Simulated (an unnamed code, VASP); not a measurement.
# W2N: VASP beside the unnamed code, part 2 of 2

One calculation is typed for both programs; each brings its own data sets. How far apart do they land? The cell is taken from a series of runs on this material, whose earlier steps may have relaxed, scaled, displaced or heated it; both programs get it as it stands.

VASP 6.6.1 and the unnamed code.

So far: Starting point; the unnamed code: zone-centre phonons, PBE.

### Step 3. VASP: zone-centre phonons, PBE

Level of this step: PBE, no spin polarisation; plane waves and PAW (N, W) (VASP).

The same cell, functional, mesh and smearing now go to VASP, with its own data sets.

Lines of VASP's logs that name or quote its potential files are left out.

File INCAR:

```
SYSTEM = W2N
PREC = Accurate
ENCUT = 600
EDIFF = 1E-08
NELM = 120
ISMEAR = 1
SIGMA = 0.2
LREAL = .FALSE.
ALGO = Normal
GGA = PE
NBANDS = 14
LASPH = .TRUE.
LORBIT = 11
LWAVE = .FALSE.
LCHARG = .FALSE.
ISIF = 2
IBRION = 8
GGA_COMPAT = .FALSE.
NELMDL = -8
KPAR = 2
```

File POSCAR:

```
W2N
1.0
    2.8908605691      0.0000000000      0.0000000000
   -1.4454302846      2.4072679729      0.0000000000
    0.0000000000      0.0000000000     29.6237063742
N W
1 2
Direct
    0.0000000000      0.0000000000      0.3375674831
    0.3387147543      0.6774295086      0.3850806675
    0.6612852457      0.3225704914      0.2900542987
```

File KPOINTS:

```
Automatic mesh
0
Gamma
18 18 1
0 0 0
```

Potentials, in the order of the species: N and W (PBE family, release 64).

On the command line:

```console
mpirun -np 2 vasp_std
```

Numbers of over 12 decimals in the logs are rounded to 6 here.

Output:

```text
[banner, memory and clock lines left out]
running    2 mpi-ranks, on    1 nodes
 distrk:  each k-point on    1 cores,    2 groups
 distr:  one band on    1 cores,    1 groups

 POSCAR found type information on POSCAR N W
 POSCAR found :  2 types and       3 ions
 LDA part: xc-table for (Slater+PW92), standard interpolation
 POSCAR, INCAR and KPOINTS ok, starting setup
 FFT: planning ... GRIDC
 FFT: planning ... GRID_SOFT
 FFT: planning ... GRID
 WAVECAR not read
 entering main loop
       N       E                     dE             d eps       ncg     rms          rms(c)
DAV:   1     0.125295695771E+03    0.12530E+03   -0.58927E+03  2548   0.952E+02
DAV:   2    -0.175686278000E+02   -0.14286E+03   -0.13501E+03  4450   0.194E+02
DAV:   3    -0.344897134397E+02   -0.16921E+02   -0.16481E+02  3596   0.818E+01
DAV:   4    -0.351117146576E+02   -0.62200E+00   -0.60594E+00  3538   0.177E+01
DAV:   5    -0.351322758984E+02   -0.20561E-01   -0.20517E-01  3710   0.268E+00
DAV:   6    -0.351329889977E+02   -0.71310E-03   -0.71279E-03  3882   0.410E-01
DAV:   7    -0.351329968514E+02   -0.78537E-05   -0.78535E-05  3756   0.405E-02
DAV:   8    -0.351329970274E+02   -0.17599E-06   -0.17606E-06  3770   0.458E-03    0.321E+01
DAV:   9    -0.318909379004E+02    0.32421E+01   -0.15564E+01  3712   0.282E+01    0.124E+01
DAV:  10    -0.315221618120E+02    0.36878E+00   -0.25696E+00  3434   0.128E+01    0.727E+00
DAV:  11    -0.314252163260E+02    0.96945E-01   -0.50671E-01  3604   0.579E+00    0.106E+00
DAV:  12    -0.314157066095E+02    0.95097E-02   -0.46420E-02  3214   0.164E+00    0.624E-01
DAV:  13    -0.314150289818E+02    0.67763E-03   -0.42620E-03  3558   0.464E-01    0.770E-02
DAV:  14    -0.314149179776E+02    0.11100E-03   -0.29562E-04  3286   0.139E-01    0.318E-02
[...]
DAV:  22    -0.314150028007E+02   -0.56206E-05   -0.25908E-07  2888   0.124E-03    0.186E-04
DAV:  23    -0.314150054741E+02   -0.26734E-05   -0.59795E-08  2630   0.585E-04    0.109E-04
DAV:  24    -0.314150068420E+02   -0.13679E-05   -0.35050E-08  2544   0.482E-04    0.144E-04
DAV:  25    -0.314150073479E+02   -0.50582E-06   -0.92319E-09  2252   0.304E-04    0.874E-05
DAV:  26    -0.314150075227E+02   -0.17488E-06   -0.21319E-09  2008   0.170E-04    0.733E-05
DAV:  27    -0.314150075772E+02   -0.54441E-07   -0.69389E-10  1640   0.931E-05    0.344E-05
DAV:  28    -0.314150075982E+02   -0.21056E-07   -0.28861E-10  1604   0.695E-05    0.148E-05
DAV:  29    -0.314150076053E+02   -0.70650E-08   -0.62033E-11  1442   0.389E-05
   1 F= -.31415008E+02 E0= -.31415324E+02  d E =0.949730E-03
 Linear response reoptimize wavefunctions to high precision
DAV:   1    -0.314150076082E+02   -0.29245E-08   -0.16116E-11  2066   0.249E-05
DAV:   2    -0.314150076082E+02    0.54570E-11    0.18216E-11  1436   0.730E-06
 Linear response DOF=           6
 Linear response progress:
  Degree of freedom:   1/  6
       N       E                     dE             d eps       ncg     rms          rms(c)
RMM:   1    -0.224684055424E+00   -0.22468E+00    0.21568E-01  5850   0.321E+00
RMM:   2    -0.226158239079E+00   -0.14742E-02   -0.10028E-02  4136   0.708E-01    0.262E-01
RMM:   3    -0.227297737823E+00   -0.11395E-02   -0.14129E-03  4286   0.214E-01    0.144E-01
RMM:   4    -0.228937721536E+00   -0.16400E-02   -0.61092E-04  3911   0.158E-01    0.267E-02
RMM:   5    -0.228858076203E+00    0.79645E-04   -0.44143E-05  4620   0.425E-02    0.466E-03
RMM:   6    -0.228810203077E+00    0.47873E-04   -0.28787E-06  4600   0.896E-03    0.102E-03
RMM:   7    -0.228798343554E+00    0.11860E-04    0.70649E-08  4720   0.188E-03    0.469E-04
RMM:   8    -0.228797447091E+00    0.89646E-06   -0.24675E-07  4813   0.557E-04    0.115E-04
RMM:   9    -0.228797777295E+00   -0.33020E-06    0.65110E-08  4903   0.192E-04    0.493E-05
RMM:  10    -0.228797701250E+00    0.76045E-07    0.21260E-08  4890   0.740E-05    0.138E-05
RMM:  11    -0.228797650459E+00    0.50791E-07    0.47254E-09  4707   0.465E-05    0.536E-06
RMM:  12    -0.228797721232E+00   -0.70772E-07    0.69390E-09  4880   0.308E-05    0.106E-06
RMM:  13    -0.228797724440E+00   -0.32086E-08    0.36823E-08  4856   0.228E-05    0.566E-07
 first order change of Fermi-energy  -0.16754E-02
 force on displaced ion       1 direction 1 :  -3.969   0.000   0.000
 Linear response progress:
  Degree of freedom:   2/  6
       N       E                     dE             d eps       ncg     rms          rms(c)
RMM:   1    -0.224973749307E+00   -0.22497E+00    0.19873E-01  5787   0.319E+00
RMM:   2    -0.225861026238E+00   -0.88728E-03   -0.10242E-02  4124   0.695E-01    0.258E-01
RMM:   3    -0.227060424908E+00   -0.11994E-02   -0.14586E-03  4274   0.212E-01    0.141E-01
RMM:   4    -0.228906754955E+00   -0.18463E-02   -0.66428E-04  4034   0.162E-01    0.765E-02
RMM:   5    -0.228756109207E+00    0.15065E-03   -0.13860E-04  4244   0.671E-02    0.266E-02
RMM:   6    -0.228678716895E+00    0.77392E-04   -0.13784E-05  4170   0.238E-02    0.308E-03
RMM:   7    -0.228630426746E+00    0.48290E-04   -0.17266E-06  4700   0.618E-03    0.947E-04
RMM:   8    -0.228628303488E+00    0.21233E-05   -0.34245E-08  4545   0.149E-03    0.360E-04
RMM:   9    -0.228627475259E+00    0.82823E-06    0.79101E-09  4902   0.470E-04    0.103E-04
RMM:  10    -0.228628015459E+00   -0.54020E-06   -0.25599E-07  4693   0.189E-04    0.294E-05
[...]
RMM:  14    -0.228627791163E+00    0.38854E-07    0.11722E-08  4613   0.526E-05    0.269E-06
RMM:  15    -0.228627788800E+00    0.23631E-08    0.40751E-09  4489   0.347E-05    0.172E-06
 first order change of Fermi-energy  -0.16812E-01
 force on displaced ion       1 direction 2 :   0.000  -3.257  -0.381
 Linear response progress:
  Degree of freedom:   3/  6
       N       E                     dE             d eps       ncg     rms          rms(c)
RMM:   1    -0.269337700136E+00   -0.26934E+00    0.30649E-01  5658   0.337E+00
RMM:   2    -0.271564666432E+00   -0.22270E-02   -0.91963E-03  4206   0.717E-01    0.639E-01
RMM:   3    -0.272400475191E+00   -0.83581E-03   -0.17339E-03  4276   0.250E-01    0.404E-01
RMM:   4    -0.280679123964E+00   -0.82786E-02   -0.51551E-03  5053   0.301E-01    0.370E-01
RMM:   5    -0.274059712219E+00    0.66194E-02   -0.35157E-03  4852   0.262E-01    0.301E-02
RMM:   6    -0.273769287652E+00    0.29042E-03   -0.14085E-04  4238   0.626E-02    0.733E-03
RMM:   7    -0.273734127324E+00    0.35160E-04   -0.14757E-05  4744   0.144E-02    0.279E-03
RMM:   8    -0.273711448314E+00    0.22679E-04   -0.15727E-06  4641   0.331E-03    0.120E-03
RMM:   9    -0.273709283746E+00    0.21646E-05    0.83702E-07  4939   0.103E-03    0.246E-04
RMM:  10    -0.273709686234E+00   -0.40249E-06   -0.19692E-07  4678   0.416E-04    0.125E-04
RMM:  11    -0.273709791386E+00   -0.10515E-06   -0.40363E-09  4687   0.235E-04    0.758E-05
RMM:  12    -0.273709837575E+00   -0.46189E-07   -0.26136E-07  4549   0.313E-04    0.544E-05
RMM:  13    -0.273709831008E+00    0.65672E-08   -0.10071E-07  4717   0.187E-04    0.241E-05
RMM:  14    -0.273709725852E+00    0.10516E-06   -0.85461E-08  4658   0.118E-04    0.124E-05
RMM:  15    -0.273709704311E+00    0.21541E-07   -0.37010E-08  4764   0.107E-04    0.926E-06
RMM:  16    -0.273709740556E+00   -0.36245E-07   -0.12703E-08  4702   0.805E-05    0.899E-06
RMM:  17    -0.273709733620E+00    0.69363E-08   -0.27942E-08  4637   0.413E-05    0.254E-06
 first order change of Fermi-energy  -0.26616E-02
 force on displaced ion       1 direction 3 :   0.000  -0.381 -18.547
 Linear response progress:
  Degree of freedom:   4/  6
       N       E                     dE             d eps       ncg     rms          rms(c)
RMM:   1    -0.109789613486E+00   -0.10979E+00   -0.98100E-02  7746   0.201E+00
RMM:   2    -0.107217138113E+00    0.25725E-02   -0.45567E-03  7065   0.433E-01    0.199E-01
RMM:   3    -0.106252179518E+00    0.96496E-03   -0.66169E-04  7642   0.131E-01    0.118E-01
RMM:   4    -0.105691329624E+00    0.56085E-03   -0.59441E-04  7443   0.147E-01    0.225E-02
RMM:   5    -0.105716485537E+00   -0.25156E-04   -0.55160E-05  8366   0.314E-02    0.251E-02
RMM:   6    -0.105703485195E+00    0.13000E-04   -0.12877E-05  7764   0.176E-02    0.242E-03
RMM:   7    -0.105705890801E+00   -0.24056E-05   -0.15722E-06  8593   0.443E-03    0.826E-04
RMM:   8    -0.105705057183E+00    0.83362E-06    0.83462E-08  8754   0.112E-03    0.381E-04
RMM:   9    -0.105704585772E+00    0.47141E-06    0.11583E-07  8553   0.472E-04    0.851E-05
RMM:  10    -0.105704410346E+00    0.17543E-06   -0.15344E-07  9084   0.164E-04    0.342E-05
RMM:  11    -0.105704353578E+00    0.56767E-07   -0.25110E-08  8698   0.735E-05    0.902E-06
RMM:  12    -0.105704371356E+00   -0.17777E-07   -0.19586E-08  9193   0.317E-05    0.397E-06
RMM:  13    -0.105704378524E+00   -0.71684E-08    0.30565E-09  8607   0.198E-05    0.867E-07
 first order change of Fermi-energy   0.52211E-03
 force on displaced ion       2 direction 1 :  -3.060   0.012   0.009
 Linear response progress:
  Degree of freedom:   5/  6
       N       E                     dE             d eps       ncg     rms          rms(c)
RMM:   1    -0.110437210146E+00   -0.11044E+00   -0.10059E-01  4286   0.202E+00
RMM:   2    -0.107612859194E+00    0.28244E-02   -0.44937E-03  3914   0.432E-01    0.202E-01
RMM:   3    -0.106536946706E+00    0.10759E-02   -0.67964E-04  4173   0.137E-01    0.119E-01
RMM:   4    -0.105979089636E+00    0.55786E-03   -0.67387E-04  4143   0.155E-01    0.371E-02
RMM:   5    -0.105944434043E+00    0.34656E-04   -0.69809E-05  4511   0.364E-02    0.204E-02
RMM:   6    -0.105944498501E+00   -0.64457E-07   -0.88152E-06  4359   0.149E-02    0.373E-03
RMM:   7    -0.105946014093E+00   -0.15156E-05   -0.12213E-06  4765   0.492E-03    0.871E-04
RMM:   8    -0.105945807831E+00    0.20626E-06   -0.99766E-08  4778   0.124E-03    0.482E-04
RMM:   9    -0.105945068264E+00    0.73957E-06    0.10825E-07  4692   0.534E-04    0.941E-05
RMM:  10    -0.105944860315E+00    0.20795E-06   -0.47144E-08  4965   0.172E-04    0.388E-05
RMM:  11    -0.105944808047E+00    0.52268E-07   -0.25995E-08  4707   0.843E-05    0.203E-05
RMM:  12    -0.105944817339E+00   -0.92929E-08   -0.36851E-08  4695   0.639E-05    0.103E-05
 first order change of Fermi-energy  -0.73138E-01
 force on displaced ion       2 direction 2 :   0.000  -3.337  -0.496
 Linear response progress:
  Degree of freedom:   6/  6
       N       E                     dE             d eps       ncg     rms          rms(c)
RMM:   1    -0.159944712653E+00   -0.15994E+00   -0.95640E-02  4399   0.198E+00
RMM:   2    -0.156652792195E+00    0.32919E-02   -0.54446E-03  3943   0.486E-01    0.515E-01
RMM:   3    -0.156642793505E+00    0.99987E-05   -0.57075E-04  4479   0.125E-01    0.305E-01
RMM:   4    -0.158833465930E+00   -0.21907E-02   -0.20153E-03  5067   0.204E-01    0.231E-01
RMM:   5    -0.156715762038E+00    0.21177E-02   -0.11459E-03  4857   0.150E-01    0.278E-02
RMM:   6    -0.156706869762E+00    0.88923E-05   -0.37667E-05  4512   0.332E-02    0.831E-03
RMM:   7    -0.156679534644E+00    0.27335E-04   -0.36907E-06  4584   0.127E-02    0.204E-03
RMM:   8    -0.156675881415E+00    0.36532E-05   -0.40748E-07  4759   0.334E-03    0.733E-04
RMM:   9    -0.156674036752E+00    0.18447E-05    0.69620E-07  4716   0.971E-04    0.270E-04
RMM:  10    -0.156672545025E+00    0.14917E-05    0.44467E-08  4734   0.402E-04    0.705E-05
RMM:  11    -0.156672162694E+00    0.38233E-06   -0.23341E-07  4772   0.194E-04    0.376E-05
RMM:  12    -0.156672101491E+00    0.61203E-07    0.76555E-08  4680   0.103E-04    0.198E-05
RMM:  13    -0.156672141392E+00   -0.39900E-07    0.96941E-08  4645   0.103E-04    0.178E-05
RMM:  14    -0.156672135768E+00    0.56239E-08   -0.98657E-09  4689   0.779E-05    0.480E-06
 first order change of Fermi-energy  -0.60487E+00
 force on displaced ion       2 direction 3 :   0.000  -0.449 -11.106
 Linear response finished
```

OUTCAR, selected parts (step 3):

```text
ion  position               nearest neighbor table
   1  0.000  0.000  0.338-   2 2.15   3 2.15   2 2.16   3 2.16   2 2.16   3 2.16
   2  0.339  0.677  0.385-   1 2.15   1 2.16   1 2.16   3 3.22   3 3.28   3 3.28
   3  0.661  0.323  0.290-   1 2.15   1 2.16   1 2.16   2 3.22   2 3.28   2 3.28

  LATTYP: Found a base centered orthorhombic cell.
 ALAT       =     2.8908605691
 B/A-ratio  =     1.6654334689
 C/A-ratio  =    10.2473660234

 Subroutine GETGRP returns: Found  4 space group operations
 (whereof  2 operations were pure point group operations)

The static configuration has the point symmetry C_1h.
 The point group associated with its full space group is C_2h.

 Found     91 irreducible k-points:

   k-points           NKPTS =     91   k-points in BZ     NKDIM =     91   number of bands    NBANDS=     14

   dimension x,y,z NGX =    24 NGY =   24 NGZ =  240
   dimension x,y,z NGXF=    48 NGYF=   48 NGZF=  480

   ENCUT  =  600.0 eV  44.10 Ry    6.64 a.u.   5.77  5.61 59.17*2*pi/ulx,y,z

   NELECT =      17.0000    total number of electrons

 k-points in reciprocal lattice and weights: Automatic mesh
   0.00000000  0.00000000  0.00000000       0.003
   0.05555556  0.00000000  0.00000000       0.012
   0.11111111  0.00000000  0.00000000       0.012
   0.16666667  0.00000000  0.00000000       0.012
   0.22222222 -0.00000000  0.00000000       0.012
   0.27777778  0.00000000  0.00000000       0.012
   0.33333333  0.00000000  0.00000000       0.012
   0.38888889 -0.00000000  0.00000000       0.012
   0.44444444 -0.00000000  0.00000000       0.012
[...]
0.11111111  0.44444444  0.00000000       0.006
   0.00000000  0.50000000  0.00000000       0.003

 average (electrostatic) potential at core
       1 -73.5444       2 -49.1567       3 -49.1567

  Total       -3.6792662     -1.8551497     -0.1240444      0.0000000     -0.0002005      0.0000000
  in kB      -28.5943889    -14.4177854     -0.9640436      0.0000000     -0.0015584      0.0000000
  external PRESSURE =     -14.6587393 kB  Pullay stress =       0.0000000 kB

  energy-cutoff  :      600.00
  volume of cell :      206.15
      direct lattice vectors                 reciprocal lattice vectors
     2.890860569  0.000000000  0.000000000     0.345917756  0.207704338  0.000000000
    -1.445430285  2.407267973  0.000000000     0.000000000  0.415408675  0.000000000
     0.000000000  0.000000000 29.623706374     0.000000000  0.000000000  0.033756748

 POSITION                                       TOTAL-FORCE (eV/Angst)
 -----------------------------------------------------------------------------------
      0.00000      0.00000     10.00000         0.000000      0.000000      0.000000
     -0.00000      1.63075     11.40752        -0.000000      0.000002     -0.031516
      1.44543      0.77651      8.59248         0.000000     -0.000002      0.031516
 -----------------------------------------------------------------------------------
    total drift:                               -0.000000      0.000000      0.000001

 Eigenvectors and eigenvalues of the dynamical matrix
 ----------------------------------------------------

   1 f  =   18.335739 THz   115.206847 2PiTHz  611.614426 cm-1    75.830490 meV
             X         Y         Z           dx          dy          dz
      0.000000  0.000000 10.000000    -0.000000    0.024410    0.981275
     -0.000000  1.630754 11.407517     0.000000   -0.003534   -0.135052
      1.445430  0.776514  8.592483     0.000000   -0.003534   -0.135052

   2 f  =    8.482092 THz    53.294558 2PiTHz  282.932145 cm-1    35.079099 meV
             X         Y         Z           dx          dy          dz
      0.000000  0.000000 10.000000    -0.981367    0.000000   -0.000000
     -0.000000  1.630754 11.407517     0.135864   -0.000000    0.000000
      1.445430  0.776514  8.592483     0.135864   -0.000000    0.000000

   3 f  =    7.668830 THz    48.184683 2PiTHz  255.804648 cm-1    31.715720 meV
             X         Y         Z           dx          dy          dz
      0.000000  0.000000 10.000000     0.000000    0.981502   -0.024206
     -0.000000  1.630754 11.407517    -0.000000   -0.134223    0.004274
      1.445430  0.776514  8.592483    -0.000000   -0.134223    0.004274

   4 f  =    4.166004 THz    26.175775 2PiTHz  138.962932 cm-1    17.229200 meV
             X         Y         Z           dx          dy          dz
      0.000000  0.000000 10.000000     0.000000    0.000000   -0.000000
     -0.000000  1.630754 11.407517    -0.000000    0.066598    0.703964
      1.445430  0.776514  8.592483     0.000000   -0.066598   -0.703964

   5 f  =    2.578588 THz    16.201747 2PiTHz   86.012443 cm-1    10.664179 meV
             X         Y         Z           dx          dy          dz
      0.000000  0.000000 10.000000     0.000000    0.000000   -0.000000
     -0.000000  1.630754 11.407517     0.000000   -0.703964    0.066598
      1.445430  0.776514  8.592483    -0.000000    0.703964   -0.066598

   6 f  =    2.340644 THz    14.706699 2PiTHz   78.075474 cm-1     9.680121 meV
             X         Y         Z           dx          dy          dz
      0.000000  0.000000 10.000000    -0.000000    0.000000   -0.000000
     -0.000000  1.630754 11.407517     0.707107    0.000000   -0.000000
      1.445430  0.776514  8.592483    -0.707107   -0.000000    0.000000

   7 f/i=    0.005355 THz     0.033644 2PiTHz    0.178610 cm-1     0.022145 meV
             X         Y         Z           dx          dy          dz
      0.000000  0.000000 10.000000     0.192141    0.000000    0.000000
     -0.000000  1.630754 11.407517     0.693931    0.000000    0.000000
      1.445430  0.776514  8.592483     0.693931    0.000000    0.000000

   8 f/i=    0.009414 THz     0.059151 2PiTHz    0.314025 cm-1     0.038934 meV
             X         Y         Z           dx          dy          dz
      0.000000  0.000000 10.000000    -0.000000   -0.132588    0.137504
     -0.000000  1.630754 11.407517    -0.000000   -0.481249    0.500156
      1.445430  0.776514  8.592483    -0.000000   -0.481249    0.500156

   9 f/i=    0.016421 THz     0.103175 2PiTHz    0.547737 cm-1     0.067911 meV
             X         Y         Z           dx          dy          dz
      0.000000  0.000000 10.000000    -0.000000    0.135935    0.132687
     -0.000000  1.630754 11.407517    -0.000000    0.500371    0.481235
      1.445430  0.776514  8.592483    -0.000000    0.500371    0.481235

 ELASTIC MODULI CONTR FROM IONIC RELAXATION (kBar)
 Direction    XX          YY          ZZ          XY          YZ          ZX
 --------------------------------------------------------------------------------
 XX        -434.9447   -311.3843   -383.7309      0.0000     31.6485     -0.0000
 YY        -311.3843   -358.6218   -367.4924      0.0000    -51.0418      0.0000
 ZZ        -383.7309   -367.4924   -401.9743      0.0000    -22.4649      0.0000
 XY           0.0000      0.0000      0.0000    -20.6777      0.0000     43.3764
 YZ          31.6485    -51.0418    -22.4649      0.0000    -42.3306      0.0000
 ZX          -0.0000      0.0000      0.0000     43.3764      0.0000    -90.9923
 --------------------------------------------------------------------------------
```

This run has no spin polarisation, so a moment on W, if there is one, isn't seen. Its electron count is odd, so without a moment it is a metal by construction.

### Step 4. Comparison

Known differences besides the potentials themselves: the unnamed code cuts the interaction across the vacuum, VASP repeats the sheet without a dipole correction; the data sets hold 33 valence electrons in the unnamed code (on its PAW soft_1 files) and 17 in VASP; the cutoff is 420 eV in the unnamed code and 600 eV in VASP. Total energies have different zeros and are not compared.

The two programs side by side:

| quantity | unnamed code | VASP | difference |
| --- | --- | --- | --- |
| optical mode 1 (cm⁻¹) | 74.9 | 78.1 | -4.02 % |
| optical mode 2 (cm⁻¹) | 83.4 | 86.0 | -3.01 % |
| optical mode 3 (cm⁻¹) | 137.2 | 139.0 | -1.28 % |
| optical mode 4 (cm⁻¹) | 238.4 | 255.8 | -6.82 % |
| optical mode 5 (cm⁻¹) | 271.1 | 282.9 | -4.19 % |
| optical mode 6 (cm⁻¹) | 597.5 | 611.6 | -2.30 % |

Modes are paired by rising frequency, not by their patterns, so a pair may set unlike modes beside each other; they are those without the splitting of longitudinal modes. Where the cell holds vacuum, a pressure given here is an average over it and none of the material.

### Step 5. Summary of results

```
r.m.s. difference of the optical zone-centre modes, each program's sorted by frequency (zone-centre phonons, PBE) : 11 cm⁻¹
difference in optical mode 4 (zone-centre phonons, PBE)                                                           : -6.8 %
```

In words: The r.m.s. difference of the optical zone-centre modes, each program's sorted by frequency is 11 cm⁻¹ (zone-centre phonons, PBE). The data sets hold unlike numbers of valence electrons (33 in the unnamed code and 17 in VASP), so part of the differences may come from the potentials. Among the rows given in per cent, the largest difference of the zone-centre phonons, PBE pair is in optical mode 4, -6.8 %. What causes the difference of the zone-centre phonons, PBE pair stays open here. How closely two codes agree says nothing of how well the functional describes the real material.

[Lines on the potential files, build, host, timing and source positions are cut from VASP's logs without a mark.]

[Logs are printed without paths, hosts, clocks, repeated set-up lines and the standing remarks that a program may print on its own settings, such as how far it seeks lower states.]

[Hosts, paths, dates, database ids (printed as entryN), source tags and the programs' standing remarks are cut or masked in the printed files.]

[VASP runs that did not converge can be left out without a line of their own.]
